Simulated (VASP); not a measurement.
# A VASP study of Cd (Cadmium) (PBEsol): structure first, properties next

Wanted: the relaxed cell of Cd (Cadmium) and its properties. The steps: relaxing cell and atoms (PBEsol), second relaxation, density, ELF and potential (PBEsol), bands along the symmetry lines (PBEsol), total and projected DOS (PBEsol) and electric field gradients (PBEsol). The start is a cell from a database of measured crystal structures.

Program: VASP 6.6.1. Level of theory: PBEsol; plane waves and PAW (Cd). Results are calculated unless marked as measured.

## (1) The starting structure

Before any relaxation, the start is as follows. It takes space group P6_3/mmc (No. 194, hexagonal). The conventional cell has a = 2.979 Å, b = 2.979 Å, c = 5.618 Å, α = 90.00°, β = 90.00°, γ = 120.00°. Cd has 12 Cd at 2.98 to 3.29 Å nearest.

## (2) Relaxing cell and atoms (PBEsol)

Properties are meant for the cell that this level of theory prefers, so cell and atoms are relaxed first (ISIF = 3) until forces and stress are small; EDIFFG sets the threshold. PBEsol restores the gradient expansion of exchange and is tuned for the cells of solids.

Contents of INCAR:

```
SYSTEM = Cd
PREC = Accurate
ENCUT = 400
EDIFF = 1E-06
NELM = 100
ISMEAR = 1
SIGMA = 0.2
LREAL = .FALSE.
ALGO = Normal
GGA = PS
NBANDS = 18
LORBIT = 11
LWAVE = .FALSE.
LCHARG = .FALSE.
KPAR = 2
IBRION = 2
NSW = 60
ISIF = 3
EDIFFG = -0.01
```

Contents of POSCAR:

```
Cd
1.0
    2.9788700000      0.0000000000      0.0000000000
   -1.4894350000      2.5797770946      0.0000000000
    0.0000000000      0.0000000000      5.6176500000
Cd
2
Direct
    0.3333333333      0.6666666667      0.2500000000
    0.6666666667      0.3333333333      0.7500000000
```

Contents of KPOINTS:

```
Automatic mesh
0
Gamma
7 7 4
0 0 0
```

The projector-augmented-wave data sets are Cd (PBE family, release 64).

On the command line:

```sh
mpirun -np 2 vasp_std
```

Output:

```text
[banner, memory and clock lines left out]
running    2 mpi-ranks, on    1 nodes
 distrk:  each k-point on    1 cores,    2 groups
 distr:  one band on    1 cores,    1 groups

 POSCAR found type information on POSCAR Cd
 POSCAR found :  1 types and       2 ions
|                                                                             |
|               ----> ADVICE to this user running VASP <----                  |
|                                                                             |
|     You enforced a specific xc type in the INCAR file but a different       |
|     [... a line on the potential file left out ...]
|     I HOPE YOU KNOW WHAT YOU ARE DOING!                                     |
|                                                                             |

 LDA part: xc-table for (Slater+PW92), standard interpolation
 POSCAR, INCAR and KPOINTS ok, starting setup
 FFT: planning ... GRIDC
 FFT: planning ... GRID_SOFT
 FFT: planning ... GRID
 WAVECAR not read
 entering main loop
       N       E                     dE             d eps       ncg     rms          rms(c)
DAV:   1     0.148508380288E+03    0.14851E+03   -0.11439E+04   864   0.110E+03
DAV:   2     0.718376697294E+00   -0.14779E+03   -0.14415E+03   886   0.317E+02
DAV:   3    -0.262237507535E+01   -0.33408E+01   -0.33341E+01  1006   0.550E+01
DAV:   4    -0.262728388936E+01   -0.49088E-02   -0.49086E-02   982   0.194E+00
DAV:   5    -0.262729840109E+01   -0.14512E-04   -0.14512E-04   944   0.103E-01    0.436E+00
DAV:   6    -0.246266129130E+01    0.16464E+00   -0.41128E-01   920   0.792E+00    0.352E+00
DAV:   7    -0.245045357082E+01    0.12208E-01   -0.31581E-02   964   0.165E+00    0.193E+00
DAV:   8    -0.244842054590E+01    0.20330E-02   -0.32053E-03   910   0.727E-01    0.952E-02
DAV:   9    -0.244843732572E+01   -0.16780E-04   -0.31643E-05   932   0.604E-02    0.426E-02
DAV:  10    -0.244845569432E+01   -0.18369E-04   -0.15633E-05   936   0.439E-02    0.352E-03
DAV:  11    -0.244845598889E+01   -0.29457E-06   -0.10991E-07   504   0.320E-03
   1 F= -.24484560E+01 E0= -.24486357E+01  d E =-.244846E+01
 curvature:   0.00 expect dE= 0.000E+00 dE for cont linesearch  0.000E+00
 trial: gam= 0.00000 g(F)=  0.528E-47 g(S)=  0.311E-01 ort = 0.000E+00 (trialstep = 0.100E+01)
 search vector abs. value=  0.311E-01
 bond charge predicted
       N       E                     dE             d eps       ncg     rms          rms(c)
DAV:   1    -0.318123500355E+01   -0.73278E+00   -0.12691E+01   888   0.430E+01    0.558E+00
DAV:   2    -0.250563946595E+01    0.67560E+00   -0.18036E+00   890   0.182E+01    0.152E+00
DAV:   3    -0.246994678224E+01    0.35693E-01   -0.73226E-02   978   0.282E+00    0.116E+00
DAV:   4    -0.246211760647E+01    0.78292E-02   -0.10541E-02   894   0.773E-01    0.187E-01
DAV:   5    -0.246200937702E+01    0.10823E-03   -0.28217E-04   890   0.187E-01    0.702E-02
DAV:   6    -0.246204126376E+01   -0.31887E-04   -0.19120E-05   920   0.371E-02    0.137E-02
DAV:   7    -0.246204214517E+01   -0.88142E-06   -0.27342E-06   794   0.187E-02
   2 F= -.24620421E+01 E0= -.24621686E+01  d E =-.135862E-01
[...]
3 F= -.24624352E+01 E0= -.24625824E+01  d E =-.139792E-01
[...]
4 F= -.24624123E+01 E0= -.24625638E+01  d E =-.139563E-01
[...]
5 F= -.24641076E+01 E0= -.24645891E+01  d E =-.169529E-02
 trial-energy change:   -0.001695  1 .order   -0.001564   -0.002908   -0.000219
 step:   1.0255(harm=  1.0442)  dis= 0.00000  next Energy=    -2.464114 (dE=-0.170E-02)
 bond charge predicted
       N       E                     dE             d eps       ncg     rms          rms(c)
DAV:   1    -0.246417699735E+01   -0.69496E-04   -0.26766E-03   894   0.432E-01    0.405E-02
DAV:   2    -0.246413348035E+01    0.43517E-04   -0.35477E-05   894   0.793E-02    0.215E-02
DAV:   3    -0.246411617876E+01    0.17302E-04   -0.20128E-05   896   0.417E-02    0.810E-03
DAV:   4    -0.246411575436E+01    0.42441E-06   -0.32893E-06   836   0.175E-02
   6 F= -.24641158E+01 E0= -.24646273E+01  d E =-.170348E-02
 curvature:  -0.52 expect dE=-0.193E-05 dE for cont linesearch -0.899E-06
 trial: gam=-0.01734 g(F)=  0.859E-50 g(S)=  0.369E-05 ort = 0.741E-04 (trialstep = 0.978E+00)
 search vector abs. value=  0.208E-05
 reached required accuracy - stopping structural energy minimisation
```

The job ended after 14 s (2 MPI ranks of AMD EPYC 7R43, shared host; peak memory 0.22 GiB).

The logs omit lines about the potential files and the build; timing stands in the text.

Parts of OUTCAR (step 2):

```text
ion  position               nearest neighbor table
   1  0.333  0.667  0.250-   2 3.29   2 3.29   2 3.29   2 3.29   2 3.29   2 3.29
   2  0.667  0.333  0.750-   1 3.29   1 3.29   1 3.29   1 3.29   1 3.29   1 3.29

  LATTYP: Found a hexagonal cell.
 ALAT       =     2.9788700000
 C/A-ratio  =     1.8858325472

 Subroutine GETGRP returns: Found 24 space group operations
 (whereof 12 operations were pure point group operations)

The static configuration has the point symmetry D_3d.
 The point group associated with its full space group is D_6h.

 Found     24 irreducible k-points:

   k-points           NKPTS =     24   k-points in BZ     NKDIM =     24   number of bands    NBANDS=     18

   dimension x,y,z NGX =    20 NGY =   20 NGZ =   40
   dimension x,y,z NGXF=    40 NGYF=   40 NGZF=   80

   ENCUT  =  400.0 eV  29.40 Ry    5.42 a.u.   4.86  4.86  9.16*2*pi/ulx,y,z

   NELECT =      24.0000    total number of electrons

 k-points in reciprocal lattice and weights: Automatic mesh
   0.00000000  0.00000000  0.00000000       0.005
   0.14285714 -0.00000000  0.00000000       0.031
   0.28571429 -0.00000000  0.00000000       0.031
   0.42857143 -0.00000000  0.00000000       0.031
   0.14285714  0.14285714  0.00000000       0.031
   0.28571429  0.14285714  0.00000000       0.061
   0.42857143  0.14285714  0.00000000       0.031
   0.28571429  0.28571429  0.00000000       0.031
   0.00000000  0.00000000  0.25000000       0.010
[...]
0.42857143  0.14285714  0.50000000       0.031
   0.28571429  0.28571429  0.50000000       0.031

 average (electrostatic) potential at core
       1 -39.1178       2 -39.1178

 E-fermi :   3.1579

 k-point     1 :       0.0000    0.0000    0.0000
  band No.  band energies     occupation
    ...
      9      -5.6562      2.00000
     10      -5.3561      2.00000
     11      -5.3561      2.00000
     12      -0.1174      2.00000
     13       0.2590      2.00000
     14      14.3022      0.00000
     15      17.5808      0.00000
     16      18.1207      0.00000
     17      18.1207      0.00000
     18      18.7728      0.00000

 k-point     2 :       0.1429   -0.0000    0.0000
  band No.  band energies     occupation
    ...
      9      -5.6036      2.00000
     10      -5.6022      2.00000
     11      -5.3514      2.00000
     12       0.5581      2.00000
     13       0.6946      2.00000
     14      13.1458      0.00000
     15      14.9685      0.00000
     16      15.6056      0.00000
     17      16.9491      0.00000
     18      17.9627      0.00000

 k-point     3 :       0.2857   -0.0000    0.0000
  band No.  band energies     occupation
    ...
      9      -5.5093      2.00000
     10      -5.3590      2.00000
     11      -3.8616      2.00000
     12       1.6563      2.00000
     13       2.6989      2.00551
     14       7.7834      0.00000
     15      12.7555      0.00000
     16      13.0938      0.00000
     17      13.2613      0.00000
     18      16.3636      0.00000

  Total       -0.0028856     -0.0028856     -0.0116782      0.0000000      0.0000000      0.0000000
  in kB       -0.1115857     -0.1115857     -0.4515861      0.0000000      0.0000000      0.0000000
  external PRESSURE =      -0.2249191 kB  Pullay stress =       0.0000000 kB

  energy-cutoff  :      400.00
  volume of cell :       41.43
      direct lattice vectors                 reciprocal lattice vectors
     2.953750496  0.000000000  0.000000000     0.338552630  0.195463452 -0.000000000
    -1.476875248  2.558022966 -0.000000000     0.000000000  0.390926905 -0.000000000
     0.000000000  0.000000000  5.483610305     0.000000000  0.000000000  0.182361609

 POSITION                                       TOTAL-FORCE (eV/Angst)
 -----------------------------------------------------------------------------------
     -0.00000      1.70535      1.37090        -0.000000     -0.000000      0.000000
      1.47688      0.85267      4.11271         0.000000      0.000000     -0.000000
 -----------------------------------------------------------------------------------
    total drift:                               -0.000000      0.000000      0.000000

  FREE ENERGIE OF THE ION-ELECTRON SYSTEM (eV)
  ---------------------------------------------------
  free  energy   TOTEN  =        -2.4641157544 eV

  energy  without entropy=       -2.4656503902  energy(sigma->0) =       -2.46462730

 reached required accuracy - stopping structural energy minimisation

 total charge
# of ion       s       p       d       tot
------------------------------------------
    1        0.524   0.333   9.476  10.333
    2        0.524   0.333   9.476  10.333
--------------------------------------------------
tot          1.049   0.666  18.952  20.666

[... 3 further parts left out ...]
```

CONTCAR:

```
Cd
   1.00000000000000
     2.9537504955458700    0.0000000000000000    0.0000000000000000
    -1.4768752477729350    2.5580229656115154   -0.0000000000000000
     0.0000000000000000    0.0000000000000000    5.4836103045125570
  Cd
     2
Direct
     0.3333333332999970    0.6666666667000030    0.2500000000000000
     0.6666666667000030    0.3333333332999970    0.7500000000000000
```

The k-mesh is coarse for a metal. The PAW data sets were made with PBE, which is usual practice but a small mismatch for other functionals. The run keeps the 24 symmetry operations of its start, so it cannot find a distortion of lower symmetry.

Relaxation path:

| step | energy less that of the first step (eV) | largest force (eV/Å) | pressure (GPa) | volume (Å³) |
| --- | --- | --- | --- | --- |
| 1 | 0.0000 | 0.0000 | -2.40 | 43.17 |
| 2 | -0.0136 | 0.0000 | 0.62 | 41.18 |
| 3 | -0.0140 | 0.0000 | 0.24 | 41.45 |
| 4 | -0.0140 | 0.0000 | 0.05 | 41.52 |
| 5 | -0.0157 | 0.0000 | 0.00 | 41.44 |
| 6 | -0.0157 | 0.0000 | -0.02 | 41.43 |

| conventional cell, symmetrised | before | after | change |
| --- | --- | --- | --- |
| a (Å) | 2.979 | 2.954 | -0.8 % |
| b (Å) | 2.979 | 2.954 | -0.8 % |
| c (Å) | 5.618 | 5.484 | -2.4 % |
| volume (Å³/atom) | 21.59 | 20.72 | -4.0 % |

Final coordinates:

```xyz
2
Lattice="2.9538 0.0000 0.0000 -1.4769 2.5580 0.0000 0.0000 0.0000 5.4836" Properties=species:S:1:pos:R:3 pbc="T T T"
Cd    0.0000    1.7053    1.3709
Cd    1.4769    0.8527    4.1127
```

Numbers from this step:

```
electrons                       : 24
bands                           : 18
irreducible k-points            : 24
symmetry operations             : 24
free energy (TOTEN)             : -2.464 eV
energy at zero smearing         : -2.465 eV
Fermi energy                    : 3.158 eV
pressure                        : -0.02249 GPa
metallic                        : yes
SCF cycles over all ionic steps : 39
```

It ends with forces that vanish by symmetry and a pressure of -0.02 GPa. The volume lies -4.0 % from that of the database's start, which holds the thermal and zero-point expansion of its experiment.

(Part 1 of 4 ends here.)

[Lines on the potential files, build, host, timing and source positions are cut from VASP's logs without a mark.]

[Logs are printed without paths, hosts, clocks, repeated set-up lines and the standing remarks that a program may print on its own settings, such as how far it seeks lower states.]

[Hosts, paths, dates, database ids (printed as entryN), source tags and the programs' standing remarks are cut or masked in the printed files.]

[A measured line is paired with the nearest computed mode of its activity, which favours agreement.]

[In band tables of VASP the shares of atoms and orbitals are scaled to a sum of 1 inside the atoms' spheres.]
